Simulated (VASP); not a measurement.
Method: PBEsol GGA, VASP's PBE PAW potentials (set 64) (plane waves; VASP 6.6.1).

VASP input:

POSCAR:
```
CaSi2
1
    1.9066255994     1.1007905853     5.2254386514
   -1.9066255994     1.1007905853     5.2254386514
    0.0000000000    -2.2015811706     5.2254386514
Ca Si
1 2
Direct
  1.0000000000   1.0000000000   1.0000000000
  0.8025651829   0.8025651829   0.8025651829
  0.1974348171   0.1974348171   0.1974348171
```

### INCAR
```
! general
SYSTEM  =  CaSi2
PREC    =  Accurate
ENCUT   =  400
LREAL   =  .FALSE.   ! projection in real space or not
LASPH   =  .TRUE.
ICHARG  =  11

! electronic loop
EDIFF   =  1E-7
NELM    =  100
ALGO    =  Normal

! smearing
ISMEAR  =  0   ! Gaussian
SIGMA   =  0.05   ! width (eV)

! functional
GGA     =  PS   ! PBEsol

! output
LWAVE   =  .FALSE.
LCHARG  =  .FALSE.
LORBIT  =  11   ! lm-projected
```

File KPOINTS:
```
k-points along high-symmetry lines
12
Line-mode
Reciprocal
  0.000000   0.000000   0.000000 ! GAMMA
  0.500000   0.500000   0.500000 ! T

  0.500000   0.500000   0.500000 ! T
  0.803959   0.196041   0.500000 ! H_2

  0.500000  -0.196041   0.196041 ! H_0
  0.500000   0.000000   0.000000 ! L

  0.500000   0.000000   0.000000 ! L
  0.000000   0.000000   0.000000 ! GAMMA

  0.000000   0.000000   0.000000 ! GAMMA
  0.348021  -0.348021   0.000000 ! S_0

  0.651979   0.000000   0.348021 ! S_2
  0.500000   0.000000   0.500000 ! F

  0.500000   0.000000   0.500000 ! F
  0.000000   0.000000   0.000000 ! GAMMA
```

POTCAR, in this order: Ca_sv Si (PBE.64 set). Program: vasp_std. Read from the step before: CHGCAR.

The resulting files:

### OSZICAR
```
       N       E                     dE             d eps       ncg     rms          rms(c)
DAV:   1     0.847736487450E+02    0.84774E+02   -0.71181E+03  2184   0.101E+03
DAV:   2    -0.959529673175E+01   -0.94369E+02   -0.92084E+02  2514   0.249E+02
DAV:   3    -0.133291331700E+02   -0.37338E+01   -0.35268E+01  3543   0.428E+01
DAV:   4    -0.134584321354E+02   -0.12930E+00   -0.12882E+00  3265   0.729E+00
DAV:   5    -0.134617850649E+02   -0.33529E-02   -0.33522E-02  3353   0.994E-01
DAV:   6    -0.134618272736E+02   -0.42209E-04   -0.42205E-04  3051   0.127E-01
DAV:   7    -0.134618284343E+02   -0.11607E-05   -0.11611E-05  3448   0.180E-02
DAV:   8    -0.134618284560E+02   -0.21676E-07   -0.21200E-07  2720   0.260E-03
   1 F= -.13461828E+02 E0= -.13460256E+02  d E =-.314418E-02
```

OUTCAR:
```
 val. band max:        5.3106395949   @ k =   0.5000  -0.0535   0.0535

 cond. band min:       5.3254069650   @ k =   0.4091   0.0000   0.4091



 k-point     1 :       0.0000    0.0000    0.0000
  band No.  band energies     occupation
      1     -35.3921      2.00000
      2     -16.5369      2.00000
      3     -16.4603      2.00000
      4     -16.4603      2.00000
      5      -5.9700      2.00000
      6       1.0591      2.00000
      7       2.9012      2.00000
      8       4.3565      2.00000
      9       4.3565      2.00000
     10       7.3901      0.00000
     11       8.2937      0.00000
     12       8.2956      0.00000
     13       8.2972      0.00000

 k-point     2 :       0.0455    0.0455    0.0455
  band No.  band energies     occupation
      1     -35.3921      2.00000
      2     -16.5372      2.00000
      3     -16.4603      2.00000
      4     -16.4603      2.00000
      5      -5.9641      2.00000
      6       0.9951      2.00000
      7       2.9800      2.00000
      8       4.3625      2.00000
      9       4.3625      2.00000
     10       7.3598      0.00000
     11       8.1071      0.00000
     12       8.1075      0.00000
     13       8.4927      0.00000

 k-point     3 :       0.0909    0.0909    0.0909
  band No.  band energies     occupation
      1     -35.3921      2.00000
      2     -16.5382      2.00000
      3     -16.4603      2.00000
      4     -16.4603      2.00000
      5      -5.9466      2.00000
      6       0.8303      2.00000
      7       3.1892      2.00000
      8       4.3801      2.00000
      9       4.3801      2.00000
     10       7.2775      0.00000
     11       7.9297      0.00000
     12       7.9298      0.00000
     13       8.6961      0.00000

 k-point     4 :       0.1364    0.1364    0.1364
  band No.  band energies     occupation
      1     -35.3921      2.00000
      2     -16.5396      2.00000
      3     -16.4603      2.00000
      4     -16.4603      2.00000
...
```

The density is held fixed in this step, so its total energy and stress have no physical meaning.

The structure comes from a computed database's CaSi2 entry (R-3m); how it stands against other phases isn't given here. It was relaxed first.
